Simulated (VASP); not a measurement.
Data:

```xyz
4
Lattice="1.9674 -3.4076 0.0000 1.9674 3.4076 0.0000 0.0000 0.0000 6.4586" Properties=species:S:1:pos:R:3 pbc="T T T"
Zn     1.9674    -1.1359     3.2313
Zn     1.9674     1.1359     0.0020
S      1.9674    -1.1359     5.6492
S      1.9674     1.1359     2.4200
```

Level of theory: vdW-DF2, VASP's PBE PAW potentials (set 64) (plane waves; VASP). Run with 520 eV cut-off, 7×7×4 Γ-centred mesh, tetrahedra with Blöchl corrections, potentials Zn S.

The cores are frozen, which limits the accuracy of field gradients.

### Question
Give the principal components of the electric field gradient (V/Å²) and the asymmetry η at each nucleus.

### Answer

```tsv
atom	Vxx	Vyy	Vzz	η
Zn1	-0.4	-0.4	0.7	0.02
Zn2	-0.4	-0.4	0.7	0.02
S3	-1.2	-1.2	2.5	0.00
S4	-1.2	-1.2	2.5	0.00
```

Every nucleus lies on a threefold axis, so η is zero by symmetry, and the 0.02 at Zn is numerical noise.

The compound is ZnS in the wurtzite structure, the high-temperature form. It was relaxed first, which changed the volume by +9 %.
